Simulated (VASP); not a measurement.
All values below come from PBE GGA, VASP's PBE PAW potentials (set 64) (plane waves; VASP).

VASP ran on this input.

File POSCAR:
```
PbO
1
    3.9687320000     0.0000000000     0.0000000000
    0.0000000000     3.9873450000     0.0000000000
    0.0000000000     0.0000000000     5.0422390000
Pb O
2 2
Direct
  0.5000000000   0.0000000000   0.7650000000
  0.0000000000   0.5000000000   0.2350000000
  0.5000000000   0.5000000000   0.0000000000
  0.0101980000   0.0000000000   0.0000000000
```

**INCAR**
```
ALGO  =  Normal
AMIX  =  0.1
BMIX  =  0.0001
EDIFF  =  1E-6
ENCUT  =  520
GGA  =  PE
IMIX  =  1
ISIF  =  2
ISMEAR  =  0
LASPH  =  .TRUE.
LCHARG  =  .FALSE.
LMAXMIX  =  4
LREAL  =  .FALSE.
LWAVE  =  .FALSE.
NELM  =  100
PREC  =  Accurate
SIGMA  =  0.05
SYSTEM  =  PbO
```

File KPOINTS:
```
Automatic mesh
0
Gamma
5 5 4
0 0 0
```

POTCAR, in this order: Pb_d O (PBE.64 set). Program: vasp_std.

Output of the run:

**OSZICAR**
```
       N       E                     dE             d eps       ncg     rms          rms(c)
DAV:   1     0.449999287618E+03    0.45000E+03   -0.20187E+04  1584   0.198E+03
DAV:   2     0.318483459979E+02   -0.41815E+03   -0.41135E+03  1696   0.495E+02
DAV:   3    -0.241832223883E+02   -0.56032E+02   -0.55002E+02  2136   0.193E+02
DAV:   4    -0.259965219842E+02   -0.18133E+01   -0.18122E+01  1776   0.399E+01
DAV:   5    -0.260635975968E+02   -0.67076E-01   -0.67070E-01  2224   0.729E+00    0.124E+01
DAV:   6    -0.232595795083E+02    0.28040E+01   -0.30894E+00  2504   0.143E+01    0.808E+00
DAV:   7    -0.221249571314E+02    0.11346E+01   -0.21149E+00  2464   0.103E+01    0.492E+00
DAV:   8    -0.217111323239E+02    0.41382E+00   -0.69313E-01  2752   0.604E+00    0.334E+00
DAV:   9    -0.215536432792E+02    0.15749E+00   -0.23968E-01  2640   0.356E+00    0.257E+00
DAV:  10    -0.214906074026E+02    0.63036E-01   -0.90868E-02  2720   0.217E+00    0.220E+00
DAV:  11    -0.214619643828E+02    0.28643E-01   -0.30407E-02  2560   0.130E+00    0.198E+00
DAV:  12    -0.214466191583E+02    0.15345E-01   -0.10932E-02  2520   0.792E-01    0.179E+00
DAV:  13    -0.214372648787E+02    0.93543E-02   -0.43391E-03  2480   0.513E-01    0.163E+00
DAV:  14    -0.214310639748E+02    0.62009E-02   -0.20148E-03  2360   0.360E-01    0.147E+00
DAV:  15    -0.214267738549E+02    0.42901E-02   -0.11351E-03  2280   0.277E-01    0.132E+00
DAV:  16    -0.214237503251E+02    0.30235E-02   -0.75738E-04  2176   0.230E-01    0.119E+00
DAV:  17    -0.214216080821E+02    0.21422E-02   -0.53674E-04  2152   0.197E-01    0.106E+00
DAV:  18    -0.214200923714E+02    0.15157E-02   -0.39217E-04  2168   0.171E-01    0.951E-01
DAV:  19    -0.214190259237E+02    0.10664E-02   -0.29589E-04  2136   0.151E-01    0.850E-01
DAV:  20    -0.214182827310E+02    0.74319E-03   -0.22645E-04  2184   0.134E-01    0.760E-01
DAV:  21    -0.214177721324E+02    0.51060E-03   -0.17440E-04  2120   0.119E-01    0.679E-01
DAV:  22    -0.214174283066E+02    0.34383E-03   -0.13546E-04  2152   0.106E-01    0.607E-01
DAV:  23    -0.214172034672E+02    0.22484E-03   -0.10548E-04  2056   0.941E-02    0.542E-01
DAV:  24    -0.214170628655E+02    0.14060E-03   -0.83413E-05  2120   0.844E-02    0.484E-01
DAV:  25    -0.214169812634E+02    0.81602E-04   -0.65195E-05  2024   0.748E-02    0.433E-01
DAV:  26    -0.214169404002E+02    0.40863E-04   -0.51870E-05  2112   0.671E-02    0.387E-01
DAV:  27    -0.214169270846E+02    0.13316E-04   -0.40749E-05  2048   0.594E-02    0.346E-01
DAV:  28    -0.214169318698E+02   -0.47851E-05   -0.32402E-05  2104   0.531E-02    0.309E-01
DAV:  29    -0.214169480307E+02   -0.16161E-04   -0.25506E-05  2024   0.471E-02    0.277E-01
DAV:  30    -0.214169708596E+02   -0.22829E-04   -0.20558E-05  2032   0.423E-02    0.248E-01
DAV:  31    -0.214169970867E+02   -0.26227E-04   -0.16292E-05  2032   0.376E-02    0.221E-01
DAV:  32    -0.214170244789E+02   -0.27392E-04   -0.13060E-05  2032   0.336E-02    0.198E-01
DAV:  33    -0.214170515766E+02   -0.27098E-04   -0.10417E-05  1992   0.300E-02    0.177E-01
DAV:  34    -0.214170774495E+02   -0.25873E-04   -0.83466E-06  1880   0.269E-02    0.159E-01
DAV:  35    -0.214171015491E+02   -0.24100E-04   -0.67036E-06  1864   0.242E-02    0.142E-01
DAV:  36    -0.214171235940E+02   -0.22045E-04   -0.54824E-06  1848   0.216E-02    0.127E-01
DAV:  37    -0.214171434772E+02   -0.19883E-04   -0.43872E-06  1784   0.194E-02    0.114E-01
DAV:  38    -0.214171612150E+02   -0.17738E-04   -0.36755E-06  1720   0.176E-02    0.102E-01
DAV:  39    -0.214171769049E+02   -0.15690E-04   -0.30104E-06  1688   0.159E-02    0.917E-02
DAV:  40    -0.214171906840E+02   -0.13779E-04   -0.24197E-06  1656   0.146E-02    0.822E-02
DAV:  41    -0.214172027041E+02   -0.12020E-04   -0.20141E-06  1520   0.134E-02    0.737E-02
DAV:  42    -0.214172131402E+02   -0.10436E-04   -0.17624E-06  1416   0.130E-02    0.661E-02
DAV:  43    -0.214172221634E+02   -0.90232E-05   -0.14830E-06  1352   0.121E-02    0.593E-02
DAV:  44    -0.214172299370E+02   -0.77736E-05   -0.12886E-06  1256   0.118E-02    0.532E-02
DAV:  45    -0.214172366141E+02   -0.66771E-05   -0.11433E-06  1200   0.114E-02    0.478E-02
DAV:  46    -0.214172423370E+02   -0.57229E-05   -0.10070E-06  1280   0.108E-02    0.429E-02
DAV:  47    -0.214172472313E+02   -0.48943E-05   -0.85685E-07  1136   0.101E-02    0.385E-02
DAV:  48    -0.214172514088E+02   -0.41775E-05   -0.73286E-07  1088   0.937E-03    0.346E-02
DAV:  49    -0.214172549693E+02   -0.35605E-05   -0.62255E-07  1160   0.864E-03    0.310E-02
DAV:  50    -0.214172579989E+02   -0.30296E-05   -0.51261E-07  1016   0.785E-03    0.279E-02
DAV:  51    -0.214172605732E+02   -0.25743E-05   -0.42438E-07   968   0.717E-03    0.251E-02
DAV:  52    -0.214172627579E+02   -0.21847E-05   -0.35587E-07  1032   0.653E-03    0.225E-02
DAV:  53    -0.214172646104E+02   -0.18525E-05   -0.28559E-07   928   0.589E-03    0.202E-02
DAV:  54    -0.214172661792E+02   -0.15688E-05   -0.24181E-07   992   0.538E-03    0.182E-02
DAV:  55    -0.214172675071E+02   -0.13279E-05   -0.19439E-07   928   0.484E-03    0.164E-02
DAV:  56    -0.214172686301E+02   -0.11230E-05   -0.16262E-07   912   0.441E-03    0.147E-02
DAV:  57    -0.214172695792E+02   -0.94907E-06   -0.13296E-07   872   0.402E-03
   1 F= -.21417270E+02 E0= -.21417270E+02  d E =-.318780E-13
```

### OUTCAR
```
------------------------ aborting loop because EDIFF is reached ----------------------------------------
  FORCE on cell =-STRESS in cart. coord.  units (eV):
  Direction    XX          YY          ZZ          XY          YZ          ZX
  --------------------------------------------------------------------------------------
  Total        2.5269886      2.3181030      1.9058275      0.0000000      0.0000000     -0.1914098
  in kB       50.7405124     46.5462077     38.2679455      0.0000000      0.0000000     -3.8434004
  external PRESSURE =      45.1848885 kB  Pullay stress =       0.0000000 kB
  volume of cell :       79.79
      direct lattice vectors                 reciprocal lattice vectors
     3.968732000  0.000000000  0.000000000     0.251969647  0.000000000  0.000000000
     0.000000000  3.987345000  0.000000000     0.000000000  0.250793448  0.000000000
     0.000000000  0.000000000  5.042239000     0.000000000  0.000000000  0.198324593
 POSITION                                       TOTAL-FORCE (eV/Angst)
 -----------------------------------------------------------------------------------
      1.98437      0.00000      3.85731         0.151124      0.000000     -0.423599
      0.00000      1.99367      1.18493         0.017098      0.000000      0.407527
      1.98437      1.99367      0.00000         0.129875      0.000000     -0.040868
      0.04047      0.00000      0.00000        -0.298098      0.000000      0.056941
 -----------------------------------------------------------------------------------
    total drift:                               -0.000047      0.000000      0.000003
  FREE ENERGIE OF THE ION-ELECTRON SYSTEM (eV)
  ---------------------------------------------------
  free  energy   TOTEN  =       -21.4172695792 eV

  energy  without entropy=      -21.4172695792  energy(sigma->0) =      -21.41726958
```
(Selected blocks of OUTCAR.)

The compound is PbO in the litharge structure, distorted on purpose: a and b differ slightly, and one O atom is moved by 0.04 Å along a, which lowers the symmetry from tetragonal to Pm. The cell was not relaxed at this level. The run is one of a series of settings (AMIX = 0.1, BMIX = 0.0001, IMIX = 1 against the base run), some of them coarse on purpose.
